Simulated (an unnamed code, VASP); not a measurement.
# Cross-check of W2CCl2 (W2CCl2 MXene, 2 layers, AB) between VASP and the unnamed code

Wanted: the spread between two codes on one cell, functional and k mesh. Of the first pair: The structure shown is the start of the unnamed-code relaxation below; VASP solves that cell, so the two are compared at the walk's first step.

Method: plane waves, with VASP 6.6.1 beside it; LDA, in the unnamed code.

### Step 1. The structure

The cell holds 10 atoms: 4 Cl, 4 W and 2 C. Cell: a = 3.125 Å, b = 3.125 Å, c = 60.626 Å, α = 90.0°, β = 90.0°, γ = 120.0°. Vacuum lies along c.

### Step 2. The unnamed code: relaxation, LDA

The unnamed code runs on its default PAW (the set named soft_2) files.

The two programs are compared at the cell with which this relaxation starts, whose forces are those of its first step.

Input file input.yaml:

```yaml
crystal:
  lattice:
    - [3.125408, 0.0, 0.0]
    - [-1.562704, 2.7066827252, 0.0]
    - [0.0, 0.0, 60.626249647]
  atoms:
    - { symbol: Cl, position: [0.3333333333, 0.6666666667, 0.3777241728] }
    - { symbol: W, position: [0.6666666667, 0.3333333333, 0.4057377757] }
    - { symbol: C, position: [0.0, 0.0, 0.4260788448] }
    - { symbol: W, position: [0.3333333333, 0.6666666667, 0.4464199138] }
    - { symbol: Cl, position: [0.6666666667, 0.3333333333, 0.4744335167] }
    - { symbol: Cl, position: [0.6666666667, 0.3333333333, 0.5255664833] }
    - { symbol: W, position: [0.0, 0.0, 0.5535800862] }
    - { symbol: C, position: [0.3333333333, 0.6666666667, 0.5739211552] }
    - { symbol: W, position: [0.6666666667, 0.3333333333, 0.5942622243] }
    - { symbol: Cl, position: [0.0, 0.0, 0.6222758272] }
  periodic: [true, true, false]
kpoints:
  mp_grid: { grid: [10, 10, 1] }
hamiltonian:
  xc: lda
scf:
  occupations: { method: fermi_dirac, width: 0.05 }
  convergence: { dr2_threshold: 1.0e-09 }
relax:
  f_tol: 0.015
  max_steps: 90
  cell: {}
output:
  write_potential: true
  write_density: true
  volumetric_format: npy
```

On the command line:

```sh
dft run input.yaml --threads 4 --pin off --max-ram 6144MiB --backend cpu --events-out ev --progress --plain --runs-dir out
```

Numbers of over 12 decimals in the logs are rounded to 6 here.

What it wrote:

```text
Warning: relax.cell: scf.convergence.dr2_threshold = 1e-9 eV is looser than the 1.62247406491e-10 eV advised for a relaxation that steers and ends on the stress (1e-10 eV for each atom of the cell: 10, times the square of relax.cell.stress_2d_tol = 0.05 N/m over 24.8 Å (the atoms' height at the walk's start and 5 Å past either face), 2.014e-2 GPa, over a crystal's default 0.05). What an SCF threshold leaves in a stress goes as its square root, and in the free energy as the threshold itself, and one threshold admits the most on a small cell: [figures from the program's tests cut] Set scf.convergence.dr2_threshold to 1.62247406491e-10 eV or tighter. [rest of the remark cut]
Engine: dft, aarch64-unknown-linux-gnu
Pseudopotentials: kind: paw
Pseudopotential: Cl, paw, valence charge 7, recommended cutoff 420 eV (normal), Cl.paw
Pseudopotential: W, paw, valence charge 14, recommended cutoff 420 eV (normal), W.paw
Pseudopotential: C, paw, valence charge 4, recommended cutoff 420 eV (normal), C.paw
Functional definition: SPW92
  exchange = slater_x
  correlation = pw_c
Crystal: 10 atoms, lattice volume = 512.867 Å³
Basis set: ecut = 420 eV, 9971 PW (Γ)
Bands: 56, of which v1, the nominal top of the filled ones, is band 46 counted from 1 (45 counted from 0)
Symmetry: 12 space group operations
Space group: P-3m1 (ITA 164), of the structure as read, at distance tolerance 8.0e-5 Å
k-points: 14 of 100
Non-local potential: Cl, projectors of the file, l = 0: 2, l = 1: 2, l = 2: 2
Non-local potential: W, projectors of the file, l = 0: 3, l = 1: 2, l = 2: 2, l = 3: 1
Non-local potential: C, projectors of the file, l = 0: 2, l = 1: 2, l = 2: 1
PAW form: soft (Blöchl's): semilocal exchange-correlation on the pseudo side does not see the compensation charge
PAW frozen core: Cl, regenerated for the run's functional, and the local potential with it (the file was generated under x = pbe(κ = 0.804, μ = 0.219515), c = pbe(β = 0.066725))
PAW frozen core: W, regenerated for the run's functional, and the local potential with it (the file was generated under x = pbe(κ = 0.804, μ = 0.219515), c = pbe(β = 0.066725))
PAW frozen core: C, regenerated for the run's functional, and the local potential with it (the file was generated under x = pbe(κ = 0.804, μ = 0.219515), c = pbe(β = 0.066725))
PAW one-centre angular grid: Cl, 110 points (default); XC on 64 Gauss nodes
PAW one-centre angular grid: W, 590 points (default); XC on 64 Gauss nodes
PAW one-centre angular grid: C, 110 points (default); XC on 64 Gauss nodes
Initial density: superposition of atomic densities (neutral atoms: chi_scale 0, normalization atom), corrected by the library's trained network
Initial wavefunctions: pseudopotential atomic-orbital guess
Functional: x = slater, c = lda
SCF iter   1: F=—  HF=-45182.106980 eV  |F-HF|=—  |Δ(HF+E_count)|=         —  Δρ=1.01e-2  dr2=2.82e0  ethr=1.77e-3  ⟨swp⟩=14.2  Hψ=5455  notcnv=0
preconditioner: auto → LDOS  [metal: Δε(μ)=0.024 eV  Ē_g=8.659 eV  σ=0.050 eV  W_gap=0.12  n_scr=38 (ndim 8)  ℏωp=12.7 eV  f_vac=0.699  D(μ)=7.57/eV (n_scr^D=30)  β→1.0]
SCF iter   2: F=—  HF=-45181.802449 eV  |F-HF|=—  |Δ(HF+E_count)|=   3.05e-1  Δρ=3.57e-3  dr2=2.12e-1  ethr=1.77e-3  ⟨swp⟩=3.5  Hψ=1481  notcnv=0  defer=9
SCF iter   3: F=—  HF=-45181.779678 eV  |F-HF|=—  |Δ(HF+E_count)|=   2.28e-2  Δρ=2.33e-3  dr2=6.19e-2  ethr=2.30e-4  ⟨swp⟩=3.9  Hψ=1837  notcnv=0  defer=9
SCF iter   4: F=—  HF=-45181.768171 eV  |F-HF|=—  |Δ(HF+E_count)|=   1.15e-2  Δρ=6.37e-4  dr2=3.91e-3  ethr=6.73e-5  ⟨swp⟩=3.3  Hψ=1768  notcnv=0  defer=9
SCF iter   5: F=—  HF=-45181.767355 eV  |F-HF|=—  |Δ(HF+E_count)|=   8.15e-4  Δρ=1.56e-4  dr2=3.15e-4  ethr=4.25e-6  ⟨swp⟩=3.5  Hψ=1818  notcnv=0  defer=9
SCF iter   6: F=—  HF=-45181.767368 eV  |F-HF|=—  |Δ(HF+E_count)|=   1.26e-5  Δρ=3.87e-5  dr2=1.91e-5  ethr=3.43e-7  ⟨swp⟩=3.3  Hψ=1737  notcnv=0  defer=9
SCF iter   7: F=—  HF=-45181.767378 eV  |F-HF|=—  |Δ(HF+E_count)|=   1.01e-5  Δρ=9.45e-6  dr2=1.20e-6  ethr=2.08e-8  ⟨swp⟩=3.5  Hψ=1793  notcnv=0  defer=9
SCF iter   8: F=—  HF=-45181.767407 eV  |F-HF|=—  |Δ(HF+E_count)|=   2.93e-5  Δρ=2.58e-6  dr2=8.41e-8  ethr=1.31e-9  ⟨swp⟩=3.1  Hψ=1711  notcnv=0  defer=9
SCF iter   9: F=—  HF=-45181.767407 eV  |F-HF|=—  |Δ(HF+E_count)|=   3.38e-8  Δρ=8.84e-7  dr2=1.15e-8  ethr=9.14e-11  ⟨swp⟩=3.4  Hψ=1856  notcnv=0  defer=9
[...]
SCF iter   3: F=—  HF=-45182.580993 eV  |F-HF|=—  |Δ(HF+E_count)|=   2.75e-9  Δρ=5.15e-7  dr2=1.40e-9  ethr=8.12e-12  ⟨swp⟩=3.6  Hψ=1774  notcnv=0
SCF iter   4: F=-45182.580993 eV  HF=-45182.580993 eV  |F-HF|=1.24e-10  |Δ(HF+E_count)|=  1.09e-10  Δρ=1.90e-7  dr2=3.43e-10  ethr=1.09e-12  ⟨swp⟩=20.2  Hψ=7810  notcnv=0
SCF 9 converged in 4 iterations: F = -45182.580993 eV  dr2 = 3.43e-10
relax step   9: F+E_penalty+E_count = -45182.58099305 eV  Δ(F+E_penalty+E_count) = +5.326e-5 eV  max|allowed force component| = 2.570e-3 eV/Å  Δτ_max = 0.0000 Å  P = +0.049 N/m  Ω = 471.190 Å³  fix = [c, alpha, beta]  reactions: c +0.000 N/m  stress off target by 4.87e-2 N/m on what of the cell is left free  SCF on the basis re-selected at this cell (its energy is not comparable with the rows above)  (4 SCF iters)
basis re-selected at this cell: Δ(F+E_penalty+E_count) = +5.326e-5 eV, ΔP = -0.001 N/m vs the last step (what re-selecting the basis moved, of the pressure what is left beyond the Pulay correction that the steps carried, after the strain that the cell walked since its last selection, with what the two solves' SCF thresholds leave and, on support functions, any second-order correction that the steps lacked; it is no m [...]
WARN: The output density's exchange-correlation potential varies sharply where the density is thin. Do not read a vacuum level from v_tot or v_xc, or from such a field of the output density. On a cell that repeats whose density bears no net charge and no dipole along the vacuum's axis use v_es (v_loc + v_h of the components); under efield.dipole_correction with no amplitude use v_es + v_field, which holds any externa [...]
SCF converged after 4 iterations
Free energy (F): -45182.580993 eV
Harris-Foulkes:  -45182.580993 eV  (|F-HF|=1.24e-10)
Internal energy: -45182.544103 eV  (E = F + TS)
E sigma→0 (E₀):  -45182.562548 eV
Entropy (-TS):   -0.036890 eV (-3.689 meV/atom)
Fermi energy:    -4.346494 eV
--- Per-component energies (eV) ---
  E_band       = -2379.186417
  E_kinetic    = 2648.570870
  E_local      = -906123.009155  (includes V_loc(G=0)·N_el)
  E_nonlocal   = 204.753236
  E_hartree    = 451494.347824
  E_xc         = -1585.479449
  E_vxc        = -1568.302384  (∫ρ·V_xc dr)
  E_paw        = -35923.687529  (= ΣΔE_a)
  E_vpaw       = -529.887830  (= ΣTr[D̂ρ^β])
  E_aug_tail   = 0.000141  (compensation charges beyond the density's cutoff)
  E_ewald      = 444099.939717
  E_core_change = 2.020244  (= ΣΔE_core)
  E_smearing   = -0.036890  (= −TS)
  E_closure    = 0.000000  (closes the sum)
  Σ components = -45182.580993   (vs F -45182.580993, Δ=0.00e0)
--- Forces (eV/Å), atoms counted from 1 ---
  atom   1  Cl     0.00000000    -0.00000000     0.00023337
  atom   2  W     -0.00000000    -0.00000000    -0.00111585
  atom   3  C      0.00000000     0.00000000    -0.00121149
  atom   4  W      0.00000000     0.00000000     0.00256965
  atom   5  Cl    -0.00000000     0.00000000    -0.00135270
  atom   6  Cl     0.00000000    -0.00000000     0.00135270
  atom   7  W     -0.00000000     0.00000000    -0.00256965
  atom   8  C     -0.00000000    -0.00000000     0.00121149
  atom   9  W      0.00000000     0.00000000     0.00111585
  atom  10  Cl     0.00000000     0.00000000    -0.00023337
  max |Σ_I F_I| component: 4.63e-18 eV/Å
--- 2D stress c σ (N/m, compression-positive) ---
        0.048741       0.000000       0.000000
        0.000000       0.048741       0.000000
        0.000000       0.000000       0.000000
  P = ½ c Tr σ = 0.0487 N/m
--- Band table (eV; the first three rows and the last of 14) ---
  k-point 0: bands = [... 42 lower, -6.1619, -6.1619, -6.1576, -6.1576, -4.1033, -4.1033, -4.0877, -4.0877, ... 6 higher]
  k-point 1: bands = [... 42 lower, -6.3130, -6.2837, -5.8457, -5.8374, -4.5224, -4.4433, -4.1241, -4.1075, ... 6 higher]
  k-point 2: bands = [... 42 lower, -6.3080, -6.1912, -5.1701, -5.1642, -4.9172, -4.7716, -4.1301, -4.0879, ... 6 higher]
  k-point 13: bands = [... 42 lower, -5.4597, -5.3440, -4.6080, -4.6036, -4.3057, -4.1783, -3.2334, -3.2077, ... 6 higher]
  the weakly bound empty levels are not read free of the cell's end (no_gap_told)
--- Relaxed structure (7 steps of the walk, 7 accepted, 2 SCFs on fresh bases) ---
  F+E_penalty+E_count = -45182.58099305 eV   max|allowed force component| = 2.570e-3 eV/Å   (the final SCF, on the basis selected at the relaxed cell)
  cell:  # Å, volume = 471.1896 Å³
    - [2.995726, 0.0, 0]
    - [-1.497863, 2.594375, 0]
    - [0, 0, 60.626249647]
  atoms:
    - { symbol: Cl, position: [0.333333, 0.666667, 0.368836] }
    - { symbol: W, position: [0.666667, 0.333333, 0.399833] }
    - { symbol: C, position: [-8.223821272218335e-18, 1.110223024648662e-17, 0.420391] }
    - { symbol: W, position: [0.333333, 0.666667, 0.440947] }
    - { symbol: Cl, position: [0.666667, 0.333333, 0.471951] }
    - { symbol: Cl, position: [0.666667, 0.333333, 0.528049] }
    - { symbol: W, position: [1.952988957185236e-17, 1.1102230246492344e-17, 0.559053] }
    - { symbol: C, position: [0.333333, 0.666667, 0.579609] }
    - { symbol: W, position: [0.666667, 0.333333, 0.600167] }
    - { symbol: Cl, position: [2.8024048960185667e-17, 1.1102230246492307e-17, 0.631164] }
```

It took 62 s on 4 threads of Arm Neoverse V2, shared host; peak memory 1.2 GiB.

In the SCF lines HF is the Harris–Foulkes energy and dr2 the Hartree energy of the density residual, in eV; the loop may stop once dr2 is under the threshold and the program's other checks hold. Hψ counts applications of the Hamiltonian.

(Part 1 of 2 ends here.)

[Lines on the potential files, build, host, timing and source positions are cut from VASP's logs without a mark.]

[Logs are printed without paths, hosts, clocks, repeated set-up lines and the standing remarks that a program may print on its own settings, such as how far it seeks lower states.]

[Hosts, paths, dates, database ids (printed as entryN), source tags and the programs' standing remarks are cut or masked in the printed files.]

[VASP runs that did not converge can be left out without a line of their own.]
